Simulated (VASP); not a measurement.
```xyz
63
Lattice="10.9371 0.0000 0.0000 0.0000 10.9371 0.0000 0.0000 0.0000 10.9371" Properties=species:S:1:pos:R:3 pbc="T T T"
Si     5.4685     0.0000     0.0000
Si     6.8357     1.3671     1.3671
Si     8.2028     2.7343     0.0000
Si     9.5699     4.1014     1.3671
Si     8.2028     0.0000     2.7343
Si     9.5699     1.3671     4.1014
Si     0.0000     0.0000     0.0000
Si     1.3671     1.3671     1.3671
Si     2.7343     2.7343     0.0000
Si     4.1014     4.1014     1.3671
Si     5.4685     5.4685     0.0000
Si     6.8357     6.8357     1.3671
Si     8.2028     8.2028     0.0000
Si     9.5699     9.5699     1.3671
Si     2.7343     0.0000     2.7343
Si     4.1014     1.3671     4.1014
Si     5.4364     2.7585     2.7264
Si     8.1954     5.4821     2.7366
Si     9.5699     6.8357     4.1014
Si     5.4685     0.0000     5.4685
Si     6.8357     1.3671     6.8357
Si     8.1836     2.7436     5.4419
Si     9.5699     4.1014     6.8357
Si     8.2028     0.0000     8.2028
Si     9.5699     1.3671     9.5699
Si     0.0000     5.4685     0.0000
Si     1.3671     6.8357     1.3671
Si     2.7343     8.2028     0.0000
Si     4.1014     9.5699     1.3671
Si     0.0000     2.7343     2.7343
Si     1.3671     4.1014     4.1014
Si     2.7343     5.4685     2.7343
Si     4.1014     6.8357     4.1014
Si     5.4685     8.2028     2.7343
Si     6.8357     9.5699     4.1014
Si     0.0000     0.0000     5.4685
Si     1.3671     1.3671     6.8357
Si     2.7343     2.7343     5.4685
Si     4.1014     4.1014     6.8357
Si     6.8357     6.8357     6.8357
Si     8.2028     8.2028     5.4685
Si     9.5699     9.5699     6.8357
Si     2.7343     0.0000     8.2028
Si     4.1014     1.3671     9.5699
Si     5.4685     2.7343     8.2028
Si     6.8357     4.1014     9.5699
Si     8.2028     5.4685     8.2028
Si     9.5699     6.8357     9.5699
Si     0.0000     8.2028     2.7343
Si     1.3671     9.5699     4.1014
Si     0.0000     5.4685     5.4685
Si     1.3671     6.8357     6.8357
Si     2.7343     8.2028     5.4685
Si     4.1014     9.5699     6.8357
Si     0.0000     2.7343     8.2028
Si     1.3671     4.1014     9.5699
Si     2.7343     5.4685     8.2028
Si     4.1014     6.8357     9.5699
Si     5.4685     8.2028     8.2028
Si     6.8357     9.5699     9.5699
Si     0.0000     8.2028     8.2028
Si     1.3671     9.5699     9.5699
N      5.4414     5.4846     5.4315
```

The numbers are results of PBE GGA, VASP's PBE PAW potentials (set 64) (plane waves; VASP), not measurements. Settings: PREC = Normal, LREAL = Auto, ISYM = 0, EDIFF = 1E-5, 400 eV cut-off, 1×1×1 Γ-centred mesh, Gaussian smearing of 0.050 eV, potentials Si N. Starting moments (MAGMOM): 63*0.0159. The cell's moment is fixed (NUPDOWN = 1).

At this cut-off the stress carries a Pulay error, which pulls relaxed volumes low. The supercell is sampled at Γ alone, which is coarse: total energies, pressure and levels can be off, energies of defects by several tenths of an eV.

Problem. The ions are relaxed. What does this cell relax into?

Solution. 
```xyz
63
Lattice="10.9371 0.0000 0.0000 0.0000 10.9371 0.0000 0.0000 0.0000 10.9371" Properties=species:S:1:pos:R:3 pbc="T T T"
Si     5.4619    10.9204    10.9216
Si     6.8862     1.3378     1.3367
Si     8.2254     2.7121    10.8881
Si     9.5990     4.0515     1.3371
Si     8.2270    10.8924     2.7145
Si     9.6028     1.3342     4.0592
Si     0.0051    10.9317    10.9309
Si     1.4124     1.3526     1.3501
Si     2.7735     2.7398    10.9322
Si     4.1481     4.1122     1.4187
Si     5.4627     5.4738     0.0046
Si     6.8248     6.7881     1.4189
Si     8.1967     8.1629    10.9323
Si     9.5842     9.5242     1.3501
Si     2.7775     0.0030     2.7379
Si     4.1599     1.4291     4.1106
Si     5.5598     2.7091     2.6920
Si     8.2257     5.3748     2.6934
Si     9.5071     6.7764     4.1103
Si     5.4694     0.0101     5.4706
Si     6.8353     1.4274     6.7808
Si     8.2255     2.7112     5.3522
Si     9.5092     4.1018     6.7807
Si     8.1951     0.0036     8.1576
Si     9.5871     1.3496     9.5228
Si     0.0170     5.4748    10.9216
Si     1.4176     6.8041     1.4294
Si     2.7234     8.2132     0.0388
Si     4.1326     9.5192     1.4292
Si     0.0443     2.7098     2.7142
Si     1.3684     4.1031     4.1006
Si     2.8420     5.4681     2.8652
Si     4.2457     6.6913     4.4394
Si     5.4689     8.0948     2.8651
Si     6.8337     9.5685     4.1008
Si     0.0202    10.9166     5.4709
Si     1.4154     1.4290     6.8013
Si     2.8396     2.8661     5.4635
Si     4.2403     4.4354     6.6999
Si     6.5015     6.6969     6.7005
Si     8.0710     8.0974     5.4633
Si     9.5081     9.5217     6.8014
Si     2.7246     0.0431     8.2090
Si     4.1353     1.4273     9.5196
Si     5.4749     2.8633     8.0949
Si     6.8336     4.1032     9.5685
Si     8.0736     5.4620     8.0952
Si     9.5095     6.8016     9.5196
Si    10.9333     8.1587     2.7380
Si     1.3890     9.5472     4.1022
Si    10.9266     5.4675     5.4703
Si     1.3336     6.8631     6.8571
Si     2.7447     8.1923     5.4996
Si     4.0738     9.6031     6.8573
Si    10.9330     2.7418     8.1574
Si     1.3833     4.1036     9.5491
Si     2.7372     5.5088     8.1936
Si     4.0735     6.8629     9.5987
Si     5.4275     8.1996     8.1941
Si     6.8331     9.5535     9.5495
Si    10.8932     8.2123     8.2088
Si     1.3602     9.5762     9.5723
N      5.1199     5.8172     5.8262
``` The cell ends with 1.00 μB, on the first 30 sites 0.01 0.00 0.00 0.00 0.00 0.00 0.00 0.00 0.00 0.01 0.00 0.01 0.00 0.00 0.00 0.00 0.02 0.03 0.00 0.00 0.00 0.08 0.00 0.01 0.00 0.01 0.01 0.00 0.01 0.00 μB. The three Si atoms next to the vacancy stay nearly equivalent. The highest filled and lowest empty spin-up levels (5.90 and 5.92 eV) lie closer than the smearing width, so the unpaired electron is spread over both, which can suppress a Jahn–Teller distortion of this defect.

Problem. How much energy does the relaxation gain?

Solution. The energy (σ→0) changes by -44.1 meV/atom, in 24 ionic steps.

```csv
step,E(σ→0) (eV),max force (eV/Å),pressure (GPa),volume (Å³)
1,-332.9188,2.208,-0.57,1308.29
2,-333.7572,1.918,-0.80,1308.29
3,-334.7381,1.431,-0.97,1308.29
4,-335.0479,1.686,-0.96,1308.29
5,-335.0509,1.851,-0.94,1308.29
6,-335.3792,0.674,-1.08,1308.29
7,-335.4666,0.457,-1.13,1308.29
8,-335.5204,0.412,-1.13,1308.29
9,-335.5600,0.404,-1.12,1308.29
10,-335.5991,0.281,-1.11,1308.29
11,-335.6200,0.226,-1.08,1308.29
12,-335.6441,0.124,-1.08,1308.29
13,-335.6555,0.156,-1.07,1308.29
14,-335.6741,0.093,-1.07,1308.29
15,-335.6795,0.117,-1.07,1308.29
16,-335.6894,0.068,-1.07,1308.29
17,-335.6901,0.092,-1.07,1308.29
18,-335.6939,0.039,-1.07,1308.29
19,-335.6940,0.038,-1.07,1308.29
20,-335.6954,0.038,-1.08,1308.29
21,-335.6955,0.038,-1.08,1308.29
22,-335.6965,0.036,-1.09,1308.29
23,-335.6966,0.035,-1.10,1308.29
24,-335.6974,0.027,-1.11,1308.29
```

The cell is a supercell with a defect, built from Si (diamond): N_Si-vac_Si.
